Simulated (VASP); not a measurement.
Level: HSE06 screened hybrid, VASP's PBE PAW potentials (set 64) (plane waves; VASP).

A VASP calculation is set up with these files.

**KPOINTS**
```
Automatic
0
gamma
  9 9 9
0 0 0
```

### INCAR
```
AEXX = 0.25
GGA = PE
ISMEAR = 0
LCHARG = .FALSE.
ISIF = 2   # forces and stress, cell fixed
NELM = 100   # most electronic steps
SIGMA = 0.01   # width (eV)
HFSCREEN = 0.2
LWAVE = .FALSE.
PREC = Accurate
LHFCALC = .TRUE.
LASPH = .TRUE.
ENCUT = 400
ISYM = 3
EDIFF = 1E-6   # SCF stop (eV)
LREAL = .FALSE.   # projection in real space or not
PRECFOCK = Fast
ALGO = Normal   # blocked Davidson
SYSTEM = BN
```

### POSCAR
```
BN
1
    0.0000000000     1.8130000000     1.8130000000
    1.8130000000     0.0000000000     1.8130000000
    1.8130000000     1.8130000000     0.0000000000
B N
1 1
Direct
 -0.0255270000   0.0285830000  -0.0128350000
  0.7755270000   0.7214170000   0.7628350000
```

POTCAR, in this order: B N (PBE.64 set). Program: vasp_std.

Question: What will the output report for the number of irreducible k-points (NKPTS), largest plane-wave count, number of space-group operations, FFT grid (NGX, NGY, NGZ)?

Answer: 
number of irreducible k-points (NKPTS): 365
largest plane-wave count: 225
number of space-group operations: 1
FFT grid (NGX, NGY, NGZ): 18 × 18 × 18

The structure comes from a computed database's BN entry; how it stands against other phases isn't given here. The cell was not relaxed at this level, atoms are displaced from their ideal sites.
